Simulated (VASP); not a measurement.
# CaPd3I (Pm-3m) in VASP: notebook

One crystal, CaPd3I, is run at these levels: PBE, PBEsol; tasks: relaxation of cell and atoms, relaxation of the atoms.

Everything below comes from runs of VASP 6.6.1. Logs are shortened: lines on timing, memory, paths and dates and some standing lists are left out, and cuts for length are marked.

### 1 The structure

The structure is cubic, space group Pm-3m (No. 221). The conventional cell has a = 4.846 Å, b = 4.846 Å, c = 4.846 Å, α = 90.00°, β = 90.00°, γ = 90.00°. Around Ca (site symmetry m-3m) lie 12 Pd at 3.43 Å. Pd (site symmetry 4/mmm) is surrounded by 2 I at 2.42 Å. I (site symmetry m-3m) has 6 Pd at 2.42 Å as nearest neighbours.

The cell was built by a generator and needn't be a form met in nature.

### 2 Relaxation of cell and atoms, PBE

Contents of INCAR:

```
PREC = Accurate
ENCUT = 600
EDIFF = 1E-7
ISMEAR = 0
SIGMA = 0.05
LREAL = False
LASPH = True
NELM = 80
ALGO = Fast
ISIF = 3
LWAVE = False
LCHARG = False
GGA = PE
IBRION = 2
NSW = 60
EDIFFG = -0.01
```

Contents of KPOINTS:

```
Automatic mesh
0
Gamma
  6 6 6
```

Contents of POSCAR:

```
CaPd3I
1.0
    4.8455104500      0.0000000000      0.0000000000
    0.0000000000      4.8455104500      0.0000000000
    0.0000000000      0.0000000000      4.8455104500
Ca Pd I
1 3 1
Direct
    0.0000000000      0.0000000000      0.0000000000
    0.5000000000      0.5000000000      0.0000000000
    0.0000000000      0.5000000000      0.5000000000
    0.5000000000      0.0000000000      0.5000000000
    0.5000000000      0.5000000000      0.5000000000
```

Potentials or basis: VASP PAW PBE potentials, release 64 (Ca_sv, Pd, I).

Launch:

```console
cat potpaw_PBE.64/Ca_sv/POTCAR potpaw_PBE.64/Pd/POTCAR potpaw_PBE.64/I/POTCAR > POTCAR
mpirun -np 1 vasp_std > vasp.out
```

OUTCAR:

```text
PREC = Accurate
   ENCUT = 600
   EDIFF = 1E-7
   ISMEAR = 0
   LREAL = False
   LASPH = True
   NELM = 80
   ISIF = 3
   GGA = PE
   IBRION = 2
   NSW = 60
   EDIFFG = -0.01

 ion  position               nearest neighbor table
   1  0.000  0.000  0.000-
   2  0.500  0.500  0.000-   5 2.42   5 2.42   3 3.43   3 3.43   4 3.43   4 3.43   4 3.43   4 3.43
                             3 3.43   3 3.43
   3  0.000  0.500  0.500-   5 2.42   5 2.42   2 3.43   2 3.43   4 3.43   2 3.43   4 3.43   4 3.43
                             2 3.43   4 3.43
   4  0.500  0.000  0.500-   5 2.42   5 2.42   2 3.43   2 3.43   2 3.43   3 3.43   3 3.43   2 3.43
                             3 3.43   3 3.43
   5  0.500  0.500  0.500-   2 2.42   3 2.42   4 2.42   2 2.42   4 2.42   3 2.42

  LATTYP: Found a simple cubic cell.
 ALAT       =     4.8455104500

  Lattice vectors:

 A1 = (   4.8455104500,   0.0000000000,   0.0000000000)
 A2 = (   0.0000000000,   4.8455104500,   0.0000000000)
 A3 = (   0.0000000000,   0.0000000000,   4.8455104500)

Analysis of symmetry for initial positions (statically):
=====================================================================
 Subroutine PRICEL returns:
 Original cell was already a primitive cell.

 Routine SETGRP: Setting up the symmetry group for a
 simple cubic supercell.

 Subroutine GETGRP returns: Found 48 space group operations
 (whereof 48 operations were pure point group operations)
 out of a pool of 48 trial point group operations.

The static configuration has the point symmetry O_h .

Analysis of symmetry for dynamics (positions and initial velocities):
=====================================================================
 Subroutine PRICEL returns:
 Original cell was already a primitive cell.

 Routine SETGRP: Setting up the symmetry group for a
 simple cubic supercell.

 Subroutine GETGRP returns: Found 48 space group operations
 (whereof 48 operations were pure point group operations)
 out of a pool of 48 trial point group operations.

The dynamic configuration has the point symmetry O_h .

 Subroutine INISYM returns: Found 48 space group operations
 (whereof 48 operations are pure point group operations),
 and found     1 'primitive' translations

----------------------------------------------------------------------------------------

                                     Primitive cell

  volume of cell :     113.7676

  direct lattice vectors                    reciprocal lattice vectors
     4.845510450  0.000000000  0.000000000     0.206376606  0.000000000  0.000000000
     0.000000000  4.845510450  0.000000000     0.000000000  0.206376606  0.000000000
     0.000000000  0.000000000  4.845510450     0.000000000  0.000000000  0.206376606

  length of vectors
     4.845510450  4.845510450  4.845510450     0.206376606  0.206376606  0.206376606

  position of ions in fractional coordinates (direct lattice)
     0.000000000  0.000000000  0.000000000
     0.500000000  0.500000000  0.000000000
     0.000000000  0.500000000  0.500000000
     0.500000000  0.000000000  0.500000000
     0.500000000  0.500000000  0.500000000

  ion indices of the primitive-cell ions
   primitive index   ion index
                 1           1
                 2           2
                 3           3
                 4           4
                 5           5

----------------------------------------------------------------------------------------

 KPOINTS: Automatic mesh

Automatic generation of k-mesh.
 Grid dimensions read from file:
 generate k-points for:    6    6    6

 Generating k-lattice:

  Cartesian coordinates                     Fractional coordinates (reciprocal lattice)
     0.034396101  0.000000000  0.000000000     0.166666667  0.000000000  0.000000000
     0.000000000  0.034396101  0.000000000     0.000000000  0.166666667  0.000000000
     0.000000000  0.000000000  0.034396101     0.000000000  0.000000000  0.166666667

  Length of vectors
     0.034396101  0.034396101  0.034396101

  Shift w.r.t. Gamma in fractional coordinates (k-lattice)
     0.000000000  0.000000000  0.000000000

 Subroutine IBZKPT returns following result:
 ===========================================

 Found     20 irreducible k-points:

 Following reciprocal coordinates:
            Coordinates               Weight
  0.000000  0.000000  0.000000      1.000000
  0.166667  0.000000  0.000000      6.000000
  0.333333  0.000000  0.000000      6.000000
  0.500000  0.000000  0.000000      3.000000
  0.166667  0.166667  0.000000     12.000000
  0.333333  0.166667  0.000000     24.000000
[... 12 lines left out ...]
  0.500000  0.500000  0.333333      6.000000
  0.500000  0.500000  0.500000      1.000000
   k-points           NKPTS =     20   k-points in BZ     NKDIM =     20   number of bands    NBANDS=     28
   number of dos      NEDOS =    301   number of ions     NIONS =      5
   total plane-waves  NPLWV =  64000
   dimension x,y,z NGX =    40 NGY =   40 NGZ =   40
   dimension x,y,z NGXF=    80 NGYF=   80 NGZF=   80
   ions per type =               1   3   1
   NGX,Y,Z   is equivalent  to a cutoff of  13.72, 13.72, 13.72 a.u.
   NGXF,Y,Z  is equivalent  to a cutoff of  27.45, 27.45, 27.45 a.u.
 SYSTEM =  unknown system
   PREC   = accura    normal or accurate (medium, high low for compatibility)
   ISTART =      0    job   : 0-new  1-cont  2-samecut
   ICHARG =      2    charge: 1-file 2-atom 10-const
   ISPIN  =      1    spin polarized calculation?
   LNONCOLLINEAR =      F non collinear calculations
   LSORBIT =      F    spin-orbit coupling
   LASPH  =      T    aspherical Exc in radial PAW
   ENCUT  =  600.0 eV  44.10 Ry    6.64 a.u.   9.68  9.68  9.68*2*pi/ulx,y,z
   NELM   =     80;   NELMIN=  2; NELMDL= -5     # of ELM steps
   EDIFF  = 0.1E-06   stopping-criterion for ELM
   LREAL  =      F    real-space projection
   EDIFFG = -.1E-01   stopping-criterion for IOM
   NSW    =     60    number of steps for IOM
   IBRION =      2    ionic relax: 0-MD 1-quasi-New 2-CG
   NFREE  =      1    steps in history (QN), initial steepest desc. (CG)
   ISIF   =      3    stress and relaxation
   ISYM   =      2    0-nonsym 1-usesym 2-fastsym
   POTIM  = 0.5000    time-step for ionic-motion
   TEBEG  =    0.0;   TEEND  =   0.0 temperature during run
   PSTRESS=    0.0 pullay stress
   NELECT =      47.0000    total number of electrons
   NUPDOWN=      -1.0000    fix difference up-down
   EMIN   =  10.00;   EMAX   =-10.00  energy-range for DOS
   EFERMI =   0.00;   METHOD = LEGACY
   ISMEAR =     0;   SIGMA  =   0.05  broadening in eV -4-tet -1-fermi 0-gaus
   EFERMI_NEDOS =   21; number of points for ismear=-14 and -15
   IALGO  =     68    algorithm
   IMIX   =      4    mixing-type and parameters
     AMIX     =   0.40;   BMIX     =  1.00
     AMIX_MAG =   1.60;   BMIX_MAG =  1.00
  volume/ion in A,a.u.               =      22.75       153.55
  Fermi-wavevector in a.u.,A,eV,Ry     =   1.219274  2.304093 20.226811  1.486629
  Thomas-Fermi vector in A             =   2.354532
   LORBIT       =      0    0 simple, 1 ext, 2 COOP (PROOUT), +10 PAW based schemes
   GGA     = PE    functional components
   LHFCALC =     F    Hartree Fock is set to
   AEXX    =    0.0000 exact exchange contribution
   IVDW    =     0    specifies the selected vdW correction
   LEPSILON=     F    determine dielectric tensor
   LRPA    =     F    only Hartree local field effects (RPA)
 conjugate gradient relaxation of ions
 non-spin polarized calculation
 RMM-DIIS sequential band-by-band and
 Gauss-broadening in eV      SIGMA  =   0.05
  energy-cutoff  :      600.00
  volume of cell :      113.77
 maximum number of plane-waves:      3840
 NGX is ok and might be reduce to    40
   NGX = 19   NGY = 19   NGZ = 19

--------------------------------------- Ionic step        1  -------------------------------------------

 number of electron      47.0000011 magnetization

 Free energy of the ion-electron system (eV)
  ---------------------------------------------------
  ext. energy  EPLUGINS =         0.00000000
  ---------------------------------------------------
  free energy    TOTEN  =       -18.54051678 eV

  energy without entropy =      -18.53681319  energy(sigma->0) =      -18.53866498

 E-fermi :   7.5121     XC(G=0): -10.3786

 val. band max:        7.3608716710   @ k =   0.5000   0.0000   0.0000
 cond. band min:       7.5124681763   @ k =   0.3333   0.0000   0.0000
 fundamental gap:      0.1515965053
 Fermi energy:         7.5120653099

 k-point     1 :       0.0000    0.0000    0.0000
  band No.  band energies     occupation
      1     -34.8336      2.00000
      2     -15.8071      2.00000
      3     -15.8071      2.00000
      4     -15.8071      2.00000
      5      -9.8385      2.00000
      6       1.1998      2.00000
[... 20 lines left out ...]
     27      10.6161      0.00000
     28      10.6285      0.00000
[... 648 lines left out ...]
 POSITION                                       TOTAL-FORCE (eV/Angst)
 -----------------------------------------------------------------------------------
      0.00000      0.00000      0.00000         0.000000      0.000000      0.000000
      2.57443      2.57443      0.00000         0.000000      0.000000      0.000000
     -0.00000      2.57443      2.57443        -0.000000      0.000000      0.000000
      2.57443      0.00000      2.57443         0.000000      0.000000      0.000000
      2.57443      2.57443      2.57443        -0.000000      0.000000      0.000000
 -----------------------------------------------------------------------------------
    total drift:                               -0.000000     -0.000000     -0.000000

  FREE ENERGIE OF THE ION-ELECTRON SYSTEM (eV)
  ---------------------------------------------------
  free  energy   TOTEN  =       -18.7829818399 eV

  energy  without entropy=      -18.7799055159  energy(sigma->0) =      -18.78144368

--------------------------------------- Ionic step        3  -------------------------------------------

 number of electron      46.9999987 magnetization

 Free energy of the ion-electron system (eV)
  ---------------------------------------------------
  ext. energy  EPLUGINS =         0.00000000
  ---------------------------------------------------
  free energy    TOTEN  =       -18.88274034 eV

  energy without entropy =      -18.87879619  energy(sigma->0) =      -18.88076827

 E-fermi :   6.1922     XC(G=0):  -9.8314

 val. band max:        6.1871340266   @ k =   0.5000   0.1667   0.0000
 cond. band min:       6.2883577437   @ k =   0.3333   0.1667   0.0000
 fundamental gap:      0.1012237171
 Fermi energy:         6.1922271662

 k-point     1 :       0.0000    0.0000    0.0000
  band No.  band energies     occupation
      1     -36.3856      2.00000
      2     -17.3395      2.00000
      3     -17.3395      2.00000
      4     -17.3395      2.00000
      5     -10.3112      2.00000
      6       0.3787      2.00000
[... 20 lines left out ...]
     27       9.0799      0.00000
     28       9.0817      0.00000
[... 600 lines left out ...]
 VOLUME and BASIS-vectors are now :
 -----------------------------------------------------------------------------
  energy-cutoff  :      600.00
  volume of cell :      127.42
      direct lattice vectors                 reciprocal lattice vectors
     5.032025177  0.000000000  0.000000000     0.198727146 -0.000000000  0.000000000
     0.000000000  5.032025177  0.000000000    -0.000000000  0.198727146 -0.000000000
    -0.000000000  0.000000000  5.032025177    -0.000000000 -0.000000000  0.198727146

 POSITION                                       TOTAL-FORCE (eV/Angst)
 -----------------------------------------------------------------------------------
      0.00000      0.00000      0.00000         0.000000      0.000000      0.000000
      2.51601      2.51601      0.00000         0.000000      0.000000      0.000000
     -0.00000      2.51601      2.51601        -0.000000      0.000000      0.000000
      2.51601      0.00000      2.51601         0.000000      0.000000      0.000000
      2.51601      2.51601      2.51601        -0.000000      0.000000      0.000000
 -----------------------------------------------------------------------------------
    total drift:                               -0.000000     -0.000000     -0.000000

  FREE ENERGIE OF THE ION-ELECTRON SYSTEM (eV)
  ---------------------------------------------------
  free  energy   TOTEN  =       -18.8827403382 eV

  energy  without entropy=      -18.8787961942  energy(sigma->0) =      -18.88076827

 reached required accuracy - stopping structural energy minimisation
```

Run time: 4.6 min. Hardware: 1 thread of Intel Xeon Platinum 8488C (Sapphire Rapids), shared host; peak memory 0.31 GiB.

Results:

```
Free energy                            : -18.8827 eV
Relaxed volume                         : 25.48 Å³/atom
Relaxed cell                           : a = 5.032 Å, b = 5.032 Å, c = 5.032 Å, α = 90.00°, β = 90.00°, γ = 90.00°
Space group after relaxing (to 0.05 Å) : Pm-3m (No. 221)
Energy gained by relaxing              : 68.4 meV/atom
Ionic steps                            : 3
Pressure after relaxing                : 0.0 GPa
Band gap on the k mesh                 : none (metal or under the smearing width)
```

The path:
| step | energy change (eV) | largest force (eV/Å) | pressure (GPa) | volume (Å³) |
| --- | --- | --- | --- | --- |
| 1 | 0.0000 | 0.0000 | 9.14 | 113.77 |
| 2 | -0.2425 | 0.0000 | -3.39 | 136.50 |
| 3 | -0.3422 | 0.0000 | 0.01 | 127.42 |

Final structure:
```yaml
crystal:
  lattice:
    - [5.03203, 0.00000, 0.00000]
    - [0.00000, 5.03203, 0.00000]
    - [0.00000, 0.00000, 5.03203]
  atoms:
    - { symbol: Ca, position: [0.00000, 0.00000, 0.00000] }
    - { symbol: Pd, position: [0.50000, 0.50000, 0.00000] }
    - { symbol: Pd, position: [0.00000, 0.50000, 0.50000] }
    - { symbol: Pd, position: [0.50000, 0.00000, 0.50000] }
    - { symbol: I, position: [0.50000, 0.50000, 0.50000] }
```

Levels at points of the mesh, in eV from the Fermi level:
| k point | band 21 | band 22 | band 23 | band 24 | band 25 | band 26 | band 27 | band 28 |
| --- | --- | --- | --- | --- | --- | --- | --- | --- |
| (0.00, 0.00, 0.00) | -2.34 | -2.34 | -1.95 | -0.17 | 0.69 | 0.69 | 2.89 | 2.89 |
| (0.50, 0.00, 0.00) | -2.30 | -2.23 | -2.23 | -0.32 | 1.52 | 1.54 | 1.90 | 1.92 |
| (0.50, 0.50, 0.00) | -1.70 | -1.70 | -1.62 | -1.12 | -0.37 | 1.69 | 1.69 | 2.76 |
| (0.50, 0.50, 0.50) | -1.12 | -1.12 | -1.12 | -0.56 | -0.56 | -0.56 | 2.90 | 2.97 |

Caveat: an odd number of electrons without spin polarisation forces a metal; a magnetic or distorted state may lie lower. The run has no spin-orbit coupling, so splittings on I are missing.

### 3 Relaxation of the atoms, PBEsol

Contents of INCAR:

```
  PREC = Accurate
  ENCUT = 520
  EDIFF = 1E-7
  ISMEAR = 0
  SIGMA = 0.05
  LREAL = F
  LASPH = T
  NELM = 80
  ALGO = Normal
  ISIF = 2
  LWAVE = F
  LCHARG = F
  GGA = PS
  IBRION = 2
  NSW = 60
  EDIFFG = -0.005
```

Contents of KPOINTS:

```
regular mesh
0
Gamma
  6 6 6
```

POSCAR is that of step 2.

Potentials or basis: VASP PAW PBE potentials, release 64 (Ca_sv, Pd, I).

Launch:

```console
cat potpaw_PBE.64/Ca_sv/POTCAR potpaw_PBE.64/Pd/POTCAR potpaw_PBE.64/I/POTCAR > POTCAR
mpirun -np 1 vasp_std > vasp.out
```

Wall time 42 s (1 thread of Intel Xeon Platinum 8488C (Sapphire Rapids), shared host); peak memory 0.24 GiB.

The run converged. Its results:

```
Free energy             : -21.2173 eV
Pressure after relaxing : 5.1 GPa
Band gap on the k mesh  : none (metal or under the smearing width)
```

Final structure:
```yaml
crystal:
  lattice:
    - [4.84551, 0.00000, 0.00000]
    - [0.00000, 4.84551, 0.00000]
    - [0.00000, 0.00000, 4.84551]
  atoms:
    - { symbol: Ca, position: [0.00000, 0.00000, 0.00000] }
    - { symbol: Pd, position: [0.50000, 0.50000, 0.00000] }
    - { symbol: Pd, position: [0.00000, 0.50000, 0.50000] }
    - { symbol: Pd, position: [0.50000, 0.00000, 0.50000] }
    - { symbol: I, position: [0.50000, 0.50000, 0.50000] }
```

Levels at points of the mesh, in eV from the Fermi level:
| k point | band 19 | band 20 | band 21 | band 22 | band 23 | band 24 | band 25 | band 26 | band 27 | band 28 |
| --- | --- | --- | --- | --- | --- | --- | --- | --- | --- | --- |
| (0.00, 0.00, 0.00) | -3.04 | -2.73 | -2.73 | -2.73 | -2.24 | 0.20 | 0.69 | 0.69 | 3.18 | 3.18 |
| (0.50, 0.00, 0.00) | -2.97 | -2.73 | -2.67 | -2.52 | -2.52 | -0.17 | 1.54 | 1.58 | 1.97 | 1.97 |
| (0.50, 0.50, 0.00) | -2.92 | -2.70 | -1.95 | -1.95 | -1.73 | -1.46 | -0.47 | 1.67 | 1.67 | 2.99 |
| (0.50, 0.50, 0.50) | -2.51 | -2.51 | -1.27 | -1.27 | -1.27 | -0.96 | -0.96 | -0.96 | 3.25 | 3.27 |

Caveat: the relaxation stopped at its first step, so nothing moved; the PAW data sets were made with another functional, which shifts forces and pressure a little; an odd number of electrons without spin polarisation forces a metal; a magnetic or distorted state may lie lower. The run has no spin-orbit coupling, so splittings on I are missing.

### 4 The reference run

An earlier run on the cell as given: functional PBE; potentials or basis VASP PAW PBE potentials, release 64 (Ca_sv, Pd, I); cutoff 520 eV; k mesh 6 × 6 × 6; occupations fermi-dirac, width 0.05 eV; no spin polarisation.

* Pressure: 9.1 GPa
* Band gap on the k mesh: none (metal or under the smearing width)

### 5 Summary

| task | level | cell | cutoff (eV) | smearing | gap on the mesh (eV) | pressure (GPa) |
| --- | --- | --- | --- | --- | --- | --- |
| relaxation of cell and atoms | PBE | relaxed | 600 | gaussian 0.05 eV | none | 0.0 |
| relaxation of the atoms | PBEsol | atoms relaxed | 520 | gaussian 0.05 eV | none | 5.1 |
| single point | PBE | as given | 520 | fermi-dirac 0.05 eV | none | 9.1 |

Alike in all rows: potentials or basis VASP PAW PBE potentials, release 64 (Ca_sv, Pd, I); no spin polarisation; k mesh 6 × 6 × 6.

Caveats: an odd number of electrons without spin polarisation forces a metal; a magnetic or distorted state may lie lower; the relaxation stopped at its first step, so nothing moved (some runs); the PAW data sets were made with another functional, which shifts forces and pressure a little (some runs).

Absolute energies hang on the potentials; compare differences alone.
